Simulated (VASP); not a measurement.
# MgZn3O4 (Pm-3m) in VASP: further runs, part 2 of 2

VASP 6.6.1. The steps go on from the part before.

## (3) Relaxation of cell and atoms, r2SCAN

Contents of POSCAR:

```
MgZn3O4
1.0
    4.2547056983      0.0000000000      0.0000000000
    0.0000000000      4.2547056983      0.0000000000
    0.0000000000      0.0000000000      4.2547056983
Zn Mg O
3 1 4
Direct
    0.0000000000      0.0000000000      0.5000000000
    0.0000000000      0.5000000000      0.0000000000
    0.5000000000      0.0000000000      0.0000000000
    0.5000000000      0.5000000000      0.5000000000
    0.5000000000      0.5000000000      0.0000000000
    0.5000000000      0.0000000000      0.5000000000
    0.0000000000      0.5000000000      0.5000000000
    0.0000000000      0.0000000000      0.0000000000
```

Contents of INCAR.step1:

```
PREC = Accurate
ENCUT = 600
ISMEAR = 0
SIGMA = 0.01
LREAL = False
LASPH = True
NELM = 60
GGA = PE
ALGO = Normal
EDIFF = 1E-4
LWAVE = True
LCHARG = False
```

Contents of INCAR.step2:

```
PREC = Accurate
ENCUT = 600
EDIFF = 1E-6
ISMEAR = 0
SIGMA = 0.01
LREAL = False
LASPH = True
NELM = 60
ALGO = Normal
ISIF = 3
LWAVE = False
LCHARG = False
METAGGA = R2SCAN
LMIXTAU = True
IBRION = 2
NSW = 80
EDIFFG = -0.001
ISTART = 1
```

Contents of KPOINTS:

```
Automatic mesh
0
Gamma
  6 6 6
```

Potentials or basis: VASP PAW PBE potentials, release 64 (Zn, Mg, O).

The run is started by

```sh
cat potpaw_PBE.64/Zn/POTCAR potpaw_PBE.64/Mg/POTCAR potpaw_PBE.64/O/POTCAR > POTCAR
cp INCAR.step1 INCAR
mpirun -np 1 vasp_std > vasp.out
cp INCAR.step2 INCAR
mpirun -np 1 vasp_std > vasp.out
```

OUTCAR:

```text
PREC = Accurate
   ENCUT = 600
   EDIFF = 1E-6
   ISMEAR = 0
   LREAL = False
   LASPH = True
   NELM = 60
   ISIF = 3
   METAGGA = R2SCAN
   IBRION = 2
   NSW = 80
   EDIFFG = -0.001
   ISTART = 1

 ion  position               nearest neighbor table
   1  0.000  0.000  0.500-   6 2.13   7 2.13   8 2.13   8 2.13   7 2.13   6 2.13   2 3.01   3 3.01
                             2 3.01   2 3.01   4 3.01   3 3.01   2 3.01   3 3.01   4 3.01   4 3.01
   2  0.000  0.500  0.000-   5 2.13   7 2.13   8 2.13   7 2.13   8 2.13   5 2.13   1 3.01   4 3.01
                             1 3.01   1 3.01   3 3.01   3 3.01   1 3.01   3 3.01   4 3.01   4 3.01
   3  0.500  0.000  0.000-   5 2.13   6 2.13   8 2.13   6 2.13   5 2.13   8 2.13   1 3.01   4 3.01
                             1 3.01   2 3.01   4 3.01   2 3.01   4 3.01   1 3.01   2 3.01   4 3.01
   4  0.500  0.500  0.500-   5 2.13   6 2.13   7 2.13   5 2.13   6 2.13   7 2.13   2 3.01   3 3.01
                             1 3.01   1 3.01   3 3.01   2 3.01   3 3.01   1 3.01   2 3.01   3 3.01
   5  0.500  0.500  0.000-   2 2.13   3 2.13   4 2.13   4 2.13   3 2.13   2 2.13
   6  0.500  0.000  0.500-   1 2.13   3 2.13   4 2.13   3 2.13   4 2.13   1 2.13
   7  0.000  0.500  0.500-   1 2.13   2 2.13   4 2.13   2 2.13   1 2.13   4 2.13
   8  0.000  0.000  0.000-   1 2.13   2 2.13   3 2.13   1 2.13   2 2.13   3 2.13

  LATTYP: Found a simple cubic cell.
 ALAT       =     4.2547056983

  Lattice vectors:

 A1 = (   4.2547056983,   0.0000000000,   0.0000000000)
 A2 = (   0.0000000000,   4.2547056983,   0.0000000000)
 A3 = (   0.0000000000,   0.0000000000,   4.2547056983)

Analysis of symmetry for initial positions (statically):
=====================================================================
 Subroutine PRICEL returns:
 Original cell was already a primitive cell.

 Routine SETGRP: Setting up the symmetry group for a
 simple cubic supercell.

 Subroutine GETGRP returns: Found 48 space group operations
 (whereof 48 operations were pure point group operations)
 out of a pool of 48 trial point group operations.

The static configuration has the point symmetry O_h .

Analysis of symmetry for dynamics (positions and initial velocities):
=====================================================================
 Subroutine PRICEL returns:
 Original cell was already a primitive cell.

 Routine SETGRP: Setting up the symmetry group for a
 simple cubic supercell.

 Subroutine GETGRP returns: Found 48 space group operations
 (whereof 48 operations were pure point group operations)
 out of a pool of 48 trial point group operations.

The dynamic configuration has the point symmetry O_h .

 Subroutine INISYM returns: Found 48 space group operations
 (whereof 48 operations are pure point group operations),
 and found     1 'primitive' translations

----------------------------------------------------------------------------------------

                                     Primitive cell

  volume of cell :      77.0209

  direct lattice vectors                    reciprocal lattice vectors
     4.254705698  0.000000000  0.000000000     0.235033883  0.000000000  0.000000000
     0.000000000  4.254705698  0.000000000     0.000000000  0.235033883  0.000000000
     0.000000000  0.000000000  4.254705698     0.000000000  0.000000000  0.235033883

  length of vectors
     4.254705698  4.254705698  4.254705698     0.235033883  0.235033883  0.235033883

  position of ions in fractional coordinates (direct lattice)
     0.000000000  0.000000000  0.500000000
[... 33 lines left out ...]

  Length of vectors
     0.039172314  0.039172314  0.039172314

  Shift w.r.t. Gamma in fractional coordinates (k-lattice)
     0.000000000  0.000000000  0.000000000

 Subroutine IBZKPT returns following result:
 ===========================================

 Found     20 irreducible k-points:

 Following reciprocal coordinates:
            Coordinates               Weight
  0.000000  0.000000  0.000000      1.000000
  0.166667  0.000000  0.000000      6.000000
  0.333333  0.000000  0.000000      6.000000
  0.500000  0.000000  0.000000      3.000000
  0.166667  0.166667  0.000000     12.000000
  0.333333  0.166667  0.000000     24.000000
[... 12 lines left out ...]
  0.500000  0.500000  0.333333      6.000000
  0.500000  0.500000  0.500000      1.000000
   k-points           NKPTS =     20   k-points in BZ     NKDIM =     20   number of bands    NBANDS=     37
   number of dos      NEDOS =    301   number of ions     NIONS =      8
   total plane-waves  NPLWV =  46656
   dimension x,y,z NGX =    36 NGY =   36 NGZ =   36
   dimension x,y,z NGXF=    72 NGYF=   72 NGZF=   72
   ions per type =               3   1   4
   NGX,Y,Z   is equivalent  to a cutoff of  14.07, 14.07, 14.07 a.u.
   NGXF,Y,Z  is equivalent  to a cutoff of  28.13, 28.13, 28.13 a.u.
 SYSTEM =  unknown system
   PREC   = accura    normal or accurate (medium, high low for compatibility)
   ISTART =      1    job   : 0-new  1-cont  2-samecut
   ICHARG =      0    charge: 1-file 2-atom 10-const
   ISPIN  =      1    spin polarized calculation?
   LNONCOLLINEAR =      F non collinear calculations
   LSORBIT =      F    spin-orbit coupling
   LASPH  =      T    aspherical Exc in radial PAW
   ENCUT  =  600.0 eV  44.10 Ry    6.64 a.u.   8.50  8.50  8.50*2*pi/ulx,y,z
   NELM   =     60;   NELMIN=  2; NELMDL=  0     # of ELM steps
   EDIFF  = 0.1E-05   stopping-criterion for ELM
   LREAL  =      F    real-space projection
   EDIFFG = -.1E-02   stopping-criterion for IOM
   NSW    =     80    number of steps for IOM
   IBRION =      2    ionic relax: 0-MD 1-quasi-New 2-CG
   NFREE  =      1    steps in history (QN), initial steepest desc. (CG)
   ISIF   =      3    stress and relaxation
   ISYM   =      2    0-nonsym 1-usesym 2-fastsym
   POTIM  = 0.5000    time-step for ionic-motion
   TEBEG  =    0.0;   TEEND  =   0.0 temperature during run
   PSTRESS=    0.0 pullay stress
   NELECT =      62.0000    total number of electrons
   NUPDOWN=      -1.0000    fix difference up-down
   EMIN   =  10.00;   EMAX   =-10.00  energy-range for DOS
   EFERMI =   0.00;   METHOD = LEGACY
   ISMEAR =     0;   SIGMA  =   0.01  broadening in eV -4-tet -1-fermi 0-gaus
   EFERMI_NEDOS =   21; number of points for ismear=-14 and -15
   IALGO  =     38    algorithm
   IMIX   =      4    mixing-type and parameters
     AMIX     =   0.40;   BMIX     =  1.00
     AMIX_MAG =   1.60;   BMIX_MAG =  1.00
  volume/ion in A,a.u.               =       9.63        64.97
  Fermi-wavevector in a.u.,A,eV,Ry     =   1.522892  2.877849 31.554646  2.319201
  Thomas-Fermi vector in A             =   2.631410
   LORBIT       =      0    0 simple, 1 ext, 2 COOP (PROOUT), +10 PAW based schemes
   METAGGA = R2SCAN    functional components
   LHFCALC =     F    Hartree Fock is set to
   AEXX    =    0.0000 exact exchange contribution
   IVDW    =     0    specifies the selected vdW correction
   LEPSILON=     F    determine dielectric tensor
   LRPA    =     F    only Hartree local field effects (RPA)
 conjugate gradient relaxation of ions
 non-spin polarized calculation
 Gauss-broadening in eV      SIGMA  =   0.01
  energy-cutoff  :      600.00
  volume of cell :       77.02
 maximum number of plane-waves:      2601
 NGX is ok and might be reduce to    36
   NGX = 17   NGY = 17   NGZ = 17

--------------------------------------- Ionic step        1  -------------------------------------------

 number of electron      62.0000051 magnetization

 Free energy of the ion-electron system (eV)
  ---------------------------------------------------
  ext. energy  EPLUGINS =         0.00000000
  ---------------------------------------------------
  free energy    TOTEN  =       -70.05164207 eV

  energy without entropy =      -70.05164207  energy(sigma->0) =      -70.05164207

------------------------ aborting loop because EDIFF is reached ----------------------------------------

  FORCE on cell =-STRESS in cart. coord.  units (eV):
  Direction    XX          YY          ZZ          XY          YZ          ZX
  --------------------------------------------------------------------------------------
  -------------------------------------------------------------------------------------
  Total        0.1566151      0.1566151      0.1566151     -0.0000000      0.0000000      0.0000000
  in kB        3.2578846      3.2578846      3.2578846     -0.0000000      0.0000000      0.0000000
  external PRESSURE =       3.2578846 kB  Pullay stress =       0.0000000 kB
[... 113 lines left out ...]
--------------------------------------- Ionic step        4  -------------------------------------------

 number of electron      62.0000048 magnetization

 Free energy of the ion-electron system (eV)
  ---------------------------------------------------
  ext. energy  EPLUGINS =         0.00000000
  ---------------------------------------------------
  free energy    TOTEN  =       -70.05162154 eV

  energy without entropy =      -70.05162154  energy(sigma->0) =      -70.05162154

 E-fermi :   2.9321     XC(G=0): -12.7387

 val. band max:        2.8686148476   @ k =   0.5000   0.5000   0.5000
 cond. band min:       4.7168622801   @ k =   0.0000   0.0000   0.0000
 fundamental gap:      1.8482474326
 Fermi energy:         2.9320832519

 k-point     1 :       0.0000    0.0000    0.0000
  band No.  band energies     occupation
      1     -16.7433      2.00000
      2     -15.3634      2.00000
      3     -15.2551      2.00000
      4     -15.2551      2.00000
      5      -2.7858      2.00000
      6      -2.7858      2.00000
[... 824 lines left out ...]
  FREE ENERGIE OF THE ION-ELECTRON SYSTEM (eV)
  ---------------------------------------------------
  free  energy   TOTEN  =       -70.0516215415 eV

  energy  without entropy=      -70.0516215415  energy(sigma->0) =      -70.05162154

 reached required accuracy - stopping structural energy minimisation
```

Wall time 8.2 min (1 thread of Intel Xeon Platinum 8375C at 2.90GHz (Ice Lake), shared host); peak memory 0.27 GiB.

What came out:

```
Free energy                           : -70.0516 eV
Relaxed volume                        : 9.64 Å³/atom
Relaxed cell                          : a = 4.257 Å, b = 4.257 Å, c = 4.257 Å, α = 90.00°, β = 90.00°, γ = 90.00°
Space group after relaxing (to 0.1 Å) : Pm-3m (No. 221)
Ionic steps                           : 4
Pressure after relaxing               : 0.0 GPa
Band gap on the k mesh                : 1.85 eV (least direct gap 3.27 eV)
```

Final structure:
```
Zn Mg O
1.0
     4.25704    0.00000    0.00000
     0.00000    4.25704    0.00000
     0.00000    0.00000    4.25704
Zn Mg O
3 1 4
Direct
  0.00000 0.00000 0.50000
  0.00000 0.50000 0.00000
  0.50000 0.00000 0.00000
  0.50000 0.50000 0.50000
  0.50000 0.50000 0.00000
  0.50000 0.00000 0.50000
  0.00000 0.50000 0.50000
  0.00000 0.00000 0.00000
```

Caveat: the PAW data sets were made with another functional, which shifts forces and pressure a little.
